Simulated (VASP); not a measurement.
# InSb (P1) in VASP: further runs, part 2 of 2

VASP 6.6.1.

## (4) Single point, PBE

The input, INCAR:

```
SYSTEM = InSb
ALGO     = Normal         ! electronic algorithm
EDIFF    = 1E-6           ! SCF threshold, eV
ENCUT    = 400            ! plane-wave cutoff, eV
GGA      = PE             ! functional
GGA_COMPAT= .FALSE.      
ISIF     = 2              ! what is computed and relaxed
ISMEAR   = -1             ! smearing method
LASPH    = .TRUE.         ! aspherical terms in the spheres
LCHARG   = .FALSE.        ! write CHGCAR
LREAL    = .FALSE.        ! projectors in reciprocal space
LWAVE    = .FALSE.        ! write WAVECAR
NBANDS   = 86             ! bands
NELM     = 120            ! most SCF steps
PREC     = Accurate       ! precision mode
SIGMA    = 0.146          ! smearing width, eV
```

The input, KPOINTS:

```
k-points
0
G
  2 2 2
  0 0 0
```

The input, POSCAR:

```
InSb
1.0
    0.0000000000      6.5590260273      6.5590260273
    6.5590260273      0.0000000000      6.5590260273
    6.5590260273      6.5590260273      0.0000000000
In Sb
8 8
Direct
   -0.0064638408     -0.0009268907      0.0078385876
   -0.0057192943      0.0012163391      0.4973730835
    0.0076203387      0.4983165163     -0.0040660000
    0.0190379638      0.4849210061      0.5104078694
    0.5150930162      0.0148188923     -0.0166226662
    0.4926928154     -0.0063437772      0.5063027630
    0.4896831460      0.5096780354      0.0073336346
    0.5138973357      0.4861967290      0.5023239710
    0.1164895515      0.1159942035      0.1215570721
    0.1246518914      0.1203029225      0.6240819876
    0.1235506608      0.6307703282      0.1269775416
    0.1328606559      0.6346514685      0.6182484233
    0.6159849013      0.1269333277      0.1215852776
    0.6222779850      0.1253946084      0.6286353313
    0.6288856734      0.6313107286      0.1153170451
    0.6109304923      0.6260745091      0.6333268053
```

Potentials or basis: VASP PAW PBE potentials, release 64 (In_d, Sb).

The run is started by

```sh
cat potpaw_PBE.64/In_d/POTCAR potpaw_PBE.64/Sb/POTCAR > POTCAR
mpirun -np 1 vasp_std > vasp.out
```

OUTCAR:

```text
SYSTEM = InSb
   EDIFF = 1E-6
   ENCUT = 400
   GGA = PE
   ISIF = 2
   ISMEAR = -1
   LASPH = .TRUE.
   LREAL = .FALSE.
   NELM = 120
   PREC = Accurate

 ion  position               nearest neighbor table
   1  0.994  0.999  0.008-   9 2.68  11 2.79  13 2.86  10 2.91
   2  0.994  0.001  0.497-  12 2.78  14 2.82   9 2.85  10 2.85
   3  0.008  0.498  0.996-  12 2.86  15 2.87  11 2.87   9 2.90
   4  0.019  0.485  0.510-  10 2.77  12 2.82  11 2.91  16 3.09
   5  0.515  0.015  0.983-  13 2.67  14 2.69  15 2.91   9 3.03
   6  0.493  0.994  0.506-  16 2.78  10 2.79  14 2.91  13 2.91
[... 8 lines left out ...]
  15  0.629  0.631  0.115-   7 2.80   3 2.87   5 2.91   8 2.93
  16  0.611  0.626  0.633-   6 2.78   8 2.79   7 2.83   4 3.09

  LATTYP: Found a face centered cubic cell.
 ALAT       =    13.1180520546

  Lattice vectors:

 A1 = (   0.0000000000,   6.5590260273,   6.5590260273)
 A2 = (   6.5590260273,   0.0000000000,   6.5590260273)
 A3 = (   6.5590260273,   6.5590260273,   0.0000000000)

Analysis of symmetry for initial positions (statically):
=====================================================================
 Subroutine PRICEL returns:
 Original cell was already a primitive cell.

 Routine SETGRP: Setting up the symmetry group for a
 face centered cubic supercell.

 Subroutine GETGRP returns: Found  1 space group operations
 (whereof  1 operations were pure point group operations)
 out of a pool of 48 trial point group operations.

The static configuration has the point symmetry C_1 .

Analysis of symmetry for dynamics (positions and initial velocities):
=====================================================================
 Subroutine PRICEL returns:
 Original cell was already a primitive cell.

 Routine SETGRP: Setting up the symmetry group for a
 face centered cubic supercell.

 Subroutine GETGRP returns: Found  1 space group operations
 (whereof  1 operations were pure point group operations)
 out of a pool of 48 trial point group operations.

The dynamic configuration has the point symmetry C_1 .

 Subroutine INISYM returns: Found  1 space group operations
 (whereof  1 operations are pure point group operations),
 and found     1 'primitive' translations

----------------------------------------------------------------------------------------

                                     Primitive cell

  volume of cell :     564.3494

  direct lattice vectors                    reciprocal lattice vectors
     0.000000000  6.559026027  6.559026027    -0.076230830  0.076230830  0.076230830
     6.559026027  0.000000000  6.559026027     0.076230830 -0.076230830  0.076230830
     6.559026027  6.559026027  0.000000000     0.076230830  0.076230830 -0.076230830

  length of vectors
     9.275863564  9.275863564  9.275863564     0.132035671  0.132035671  0.132035671

  position of ions in fractional coordinates (direct lattice)
     0.993536159  0.999073109  0.007838588
     0.994280706  0.001216339  0.497373084
     0.007620339  0.498316516  0.995934000
     0.019037964  0.484921006  0.510407869
     0.515093016  0.014818892  0.983377334
     0.492692815  0.993656223  0.506302763
[... 8 lines left out ...]
     0.628885673  0.631310729  0.115317045
[... 49 lines left out ...]
  0.000000  0.000000  0.000000      1.000000
  0.500000  0.000000  0.000000      1.000000
  0.000000  0.500000  0.000000      1.000000
  0.000000  0.000000  0.500000      1.000000
  0.500000  0.500000  0.500000      1.000000
  0.500000  0.500000  0.000000      1.000000
  0.000000  0.500000  0.500000      1.000000
  0.500000  0.000000  0.500000      1.000000
   k-points           NKPTS =      8   k-points in BZ     NKDIM =      8   number of bands    NBANDS=     86
   number of dos      NEDOS =    301   number of ions     NIONS =     16
   total plane-waves  NPLWV = 262144
   dimension x,y,z NGX =    64 NGY =   64 NGZ =   64
   dimension x,y,z NGXF=   128 NGYF=  128 NGZF=  128
   ions per type =               8   8
   NGX,Y,Z   is equivalent  to a cutoff of  11.47, 11.47, 11.47 a.u.
   NGXF,Y,Z  is equivalent  to a cutoff of  22.94, 22.94, 22.94 a.u.
 SYSTEM =  InSb
   PREC   = accura    normal or accurate (medium, high low for compatibility)
   ISTART =      0    job   : 0-new  1-cont  2-samecut
   ICHARG =      2    charge: 1-file 2-atom 10-const
   ISPIN  =      1    spin polarized calculation?
   LNONCOLLINEAR =      F non collinear calculations
   LSORBIT =      F    spin-orbit coupling
   LASPH  =      T    aspherical Exc in radial PAW
   ENCUT  =  400.0 eV  29.40 Ry    5.42 a.u.  15.13 15.13 15.13*2*pi/ulx,y,z
   NELM   =    120;   NELMIN=  2; NELMDL= -5     # of ELM steps
   EDIFF  = 0.1E-05   stopping-criterion for ELM
   LREAL  =      F    real-space projection
   EDIFFG = 0.1E-04   stopping-criterion for IOM
   NSW    =      0    number of steps for IOM
   IBRION =     -1    ionic relax: 0-MD 1-quasi-New 2-CG
   NFREE  =      0    steps in history (QN), initial steepest desc. (CG)
   ISIF   =      2    stress and relaxation
   ISYM   =      2    0-nonsym 1-usesym 2-fastsym
   POTIM  = 0.5000    time-step for ionic-motion
   TEBEG  =    0.0;   TEEND  =   0.0 temperature during run
   PSTRESS=    0.0 pullay stress
   NELECT =     144.0000    total number of electrons
   NUPDOWN=      -1.0000    fix difference up-down
   EMIN   =  10.00;   EMAX   =-10.00  energy-range for DOS
   EFERMI =   0.00;   METHOD = LEGACY
   ISMEAR =    -1;   SIGMA  =   0.15  broadening in eV -4-tet -1-fermi 0-gaus
   EFERMI_NEDOS =   21; number of points for ismear=-14 and -15
   IALGO  =     38    algorithm
   IMIX   =      4    mixing-type and parameters
     AMIX     =   0.40;   BMIX     =  1.00
     AMIX_MAG =   1.60;   BMIX_MAG =  1.00
  volume/ion in A,a.u.               =      35.27       238.03
  Fermi-wavevector in a.u.,A,eV,Ry     =   1.038356  1.962208 14.669575  1.078183
  Thomas-Fermi vector in A             =   2.172837
   LORBIT       =      0    0 simple, 1 ext, 2 COOP (PROOUT), +10 PAW based schemes
   GGA     = PE    functional components
   LHFCALC =     F    Hartree Fock is set to
   AEXX    =    0.0000 exact exchange contribution
   IVDW    =     0    specifies the selected vdW correction
   LEPSILON=     F    determine dielectric tensor
   LRPA    =     F    only Hartree local field effects (RPA)
 non-spin polarized calculation
  energy-cutoff  :      400.00
  volume of cell :      564.35
 maximum number of plane-waves:     10272
 NGX is ok and might be reduce to    64
   NGX = 31   NGY = 31   NGZ = 31

 number of electron     144.0000030 magnetization

 Free energy of the ion-electron system (eV)
  ---------------------------------------------------
  ext. energy  EPLUGINS =         0.00000000
  ---------------------------------------------------
  free energy    TOTEN  =       -53.84263662 eV

  energy without entropy =      -53.65701796  energy(sigma->0) =      -53.74982729

 E-fermi :   4.8524     XC(G=0):  -8.5076

 val. band max:        4.7691205824   @ k =   0.0000   0.0000   0.0000
 cond. band min:       4.8759537048   @ k =   0.0000   0.0000   0.0000
 fundamental gap:      0.1068331224
 Fermi energy:         4.8524201450

 k-point     1 :       0.0000    0.0000    0.0000
  band No.  band energies     occupation
      1      -9.9903      2.00000
      2      -9.9695      2.00000
      3      -9.9342      2.00000
      4      -9.9122      2.00000
      5      -9.8927      2.00000
      6      -9.8847      2.00000
[... 685 lines left out ...]
     83       8.5793      0.00000
     84       8.6217      0.00000
 [bands above 84 left out]

------------------------ aborting loop because EDIFF is reached ----------------------------------------

  FORCE on cell =-STRESS in cart. coord.  units (eV):
  Direction    XX          YY          ZZ          XY          YZ          ZX
  --------------------------------------------------------------------------------------
  -------------------------------------------------------------------------------------
  Total        8.3663255      8.0645526      7.6678893      1.3330949      0.3827205      3.2098017
  in kB       23.7518413     22.8951137     21.7689939      3.7846313      1.0865364      9.1125668
  external PRESSURE =      22.8053163 kB  Pullay stress =       0.0000000 kB

 VOLUME and BASIS-vectors are now :
 -----------------------------------------------------------------------------
  energy-cutoff  :      400.00
  volume of cell :      564.35
      direct lattice vectors                 reciprocal lattice vectors
     0.000000000  6.559026027  6.559026027    -0.076230830  0.076230830  0.076230830
     6.559026027  0.000000000  6.559026027     0.076230830 -0.076230830  0.076230830
     6.559026027  6.559026027  0.000000000     0.076230830  0.076230830 -0.076230830

 POSITION                                       TOTAL-FORCE (eV/Angst)
 -----------------------------------------------------------------------------------
      6.60436      6.56804     13.06958        -0.490122     -0.854136     -0.308331
      3.27026      9.78380      6.52949         0.011154     -0.125661      0.334000
      9.80083      6.58234      3.31845        -0.033608      0.013664     -0.159372
      6.52839      3.47265      3.30548         0.469180     -0.875953     -0.056297
      6.54720      9.82851      3.47571         0.022199     -0.190866     -1.668688
      9.83827      6.55244      9.74900        -0.132247     -0.052617      0.435634
[... 8 lines left out ...]
      4.89715      4.88125      8.26566         0.351922      0.343899      0.084883
      8.26045      8.16112      8.11355        -0.506448      0.777106      0.492476
 -----------------------------------------------------------------------------------
    total drift:                               -0.000813     -0.000279     -0.000908

  FREE ENERGIE OF THE ION-ELECTRON SYSTEM (eV)
  ---------------------------------------------------
  free  energy   TOTEN  =       -53.8426366172 eV

  energy  without entropy=      -53.6570179609  energy(sigma->0) =      -53.74982729
```

It took 10 min on 1 thread of Oxide Virtual Turin-like, shared host; peak memory 0.63 GiB.

What came out:

```
Free energy            : -53.8426 eV
Pressure               : 2.3 GPa
Largest force          : 1.680 eV/Å
Band gap on the k mesh : 0.11 eV
```

Forces on the atoms (eV/Å):
```
In  -0.490 -0.854 -0.308
In   0.011 -0.126  0.334
In  -0.034  0.014 -0.159
In   0.469 -0.876 -0.056
In   0.022 -0.191 -1.669
In  -0.132 -0.053  0.436
In  -0.430  0.142  0.027
In   0.231 -0.836  0.479
Sb   0.549  0.787  1.233
Sb   0.174  0.103 -0.438
Sb   0.039  0.070 -0.707
Sb  -0.271  0.423 -0.294
Sb   0.960  0.752  0.609
Sb  -0.944 -0.476 -0.064
Sb   0.352  0.344  0.085
Sb  -0.506  0.777  0.492
```

Stress tensor (GPa, compression positive):
```
2.38 0.38 0.91
0.38 2.29 0.11
0.91 0.11 2.18
```

Caveat: the atoms stand as in a frame of molecular dynamics; semilocal functionals underestimate gaps, and a narrow one can read as zero; spin-orbit coupling is left out, which moves the levels of the heavy elements; forces of over 1 eV/Å act on the atoms, so gaps and moduli don't describe the material at rest.

## (5) Single point, PBE

The input, INCAR:

```
SYSTEM = InSb
ALGO = Normal
EDIFF = 1E-6
ENCUT = 400
GGA = PE
GGA_COMPAT = .False.
ISIF = 2
ISMEAR = -1
LASPH = .True.
LCHARG = .False.
LREAL = .False.
LWAVE = .False.
NBANDS = 86
NELM = 120
PREC = Accurate
SIGMA = 0.146
```

The input, KPOINTS:

```
k-points
0
Gamma
  2 2 2
  0 0 0
```

The input, POSCAR:

```
InSb
1.0
    0.0000000000      6.5590260273      6.5590260273
    6.5590260273      0.0000000000      6.5590260273
    6.5590260273      6.5590260273      0.0000000000
In Sb
8 8
Direct
   -0.0102281192     -0.0013394519      0.0109396578
   -0.0084233543      0.0022016988      0.4956985971
    0.0113475689      0.4973038659     -0.0059874743
    0.0274155796      0.4784081489      0.5153518961
    0.5211342333      0.0210926134     -0.0237402626
    0.4894468305     -0.0092363561      0.5089607033
    0.4849915196      0.5140897423      0.0107578472
    0.5203886196      0.4805150165      0.5026182982
    0.1133489937      0.1122224545      0.1198960024
    0.1240932719      0.1176728064      0.6241650792
    0.1223126721      0.6331040589      0.1285835727
    0.1370977941      0.6387430058      0.6152030779
    0.6117668970      0.1285128305      0.1206981031
    0.6212157846      0.1251936639      0.6294392617
    0.6308840646      0.6345416198      0.1109353732
    0.6052641785      0.6260068923      0.6373126868
```

The run is started by

```sh
cat potpaw_PBE.64/In_d/POTCAR potpaw_PBE.64/Sb/POTCAR > POTCAR
mpirun -np 1 vasp_std > vasp.out
```

Run time: 10 min. Hardware: 1 thread of Oxide Virtual Turin-like, shared host; peak memory 0.59 GiB.

Results (log left out):

| Property | Result |
| --- | --- |
| Free energy | -53.2646 eV |
| Pressure | 2.7 GPa |
| Largest force | 2.302 eV/Å |
| Band gap on the k mesh | 0.12 eV |

Forces on the atoms (eV/Å):
```
In  -0.707 -1.237 -0.500
In  -0.008 -0.178  0.457
In  -0.032  0.004 -0.210
In   0.571 -1.102  0.022
In  -0.049 -0.202 -2.293
In  -0.192 -0.071  0.592
In  -0.589  0.204  0.063
In   0.365 -1.158  0.722
Sb   0.866  1.110  1.723
Sb   0.253  0.100 -0.588
Sb   0.039  0.099 -1.000
Sb  -0.385  0.581 -0.428
Sb   1.408  1.100  0.857
Sb  -1.369 -0.711 -0.104
Sb   0.445  0.478  0.117
Sb  -0.615  0.981  0.571
```

Stress tensor (GPa, compression positive):
```
2.83 0.54 1.19
0.54 2.68 0.21
1.19 0.21 2.45
```

Levels at points of the mesh, in eV from the valence-band top:
```
           k point  band 68  band 69  band 70  band 71  band 72  band 73  band 74  band 75  band 76  band 77
(0.00, 0.00, 0.00)    -0.81    -0.61    -0.41    -0.13     0.00     0.12     0.34     0.38     0.50     0.55
(0.50, 0.00, 0.00)    -1.62    -0.71    -0.66    -0.53    -0.44     0.56     0.67     1.37     1.46     1.55
(0.00, 0.50, 0.00)    -1.32    -0.81    -0.52    -0.51    -0.31     0.59     1.00     1.40     1.54     1.68
(0.00, 0.00, 0.50)    -1.55    -0.82    -0.70    -0.36    -0.32     0.67     0.71     1.41     1.51     1.57
(0.50, 0.50, 0.50)    -1.48    -0.63    -0.61    -0.42    -0.38     0.78     0.88     1.53     1.62     1.72
(0.50, 0.50, 0.00)    -1.17    -1.11    -1.02    -0.94    -0.73     1.38     1.53     1.78     1.86     1.89
(0.00, 0.50, 0.50)    -1.27    -1.14    -1.06    -0.83    -0.77     1.42     1.50     1.80     1.84     1.92
(0.50, 0.00, 0.50)    -1.32    -1.14    -1.06    -0.82    -0.80     1.42     1.46     1.73     1.78     1.98
```

Caveat: the atoms stand as in a frame of molecular dynamics; semilocal functionals underestimate gaps, and a narrow one can read as zero; spin-orbit coupling is left out, which moves the levels of the heavy elements; forces of over 1 eV/Å act on the atoms, so gaps and moduli don't describe the material at rest. A k mesh can miss the band edges.

## (6) Overview

```csv
cell,gap on the mesh (eV),pressure (GPa),largest force (eV/Å)
"as given, atomic positions A",0.14,2.8,2.17
"as given, atomic positions B",0.20,3.5,3.32
"as given, atomic positions C",0.11,2.3,1.68
"as given, atomic positions D",0.12,2.7,2.30
```

Alike in all rows: task single point; level PBE; potentials or basis VASP PAW PBE potentials, release 64 (In_d, Sb); no spin polarisation; k mesh 2 × 2 × 2; cutoff (eV) 400; smearing fermi-dirac 0.146 eV.

Caveats: the atoms stand as in a frame of molecular dynamics; semilocal functionals underestimate gaps, and a narrow one can read as zero; spin-orbit coupling is left out, which moves the levels of the heavy elements; forces of over 1 eV/Å act on the atoms, so gaps and moduli don't describe the material at rest; the cell stands under pressure (at least some runs).

Absolute energies hang on the potentials; compare differences alone.
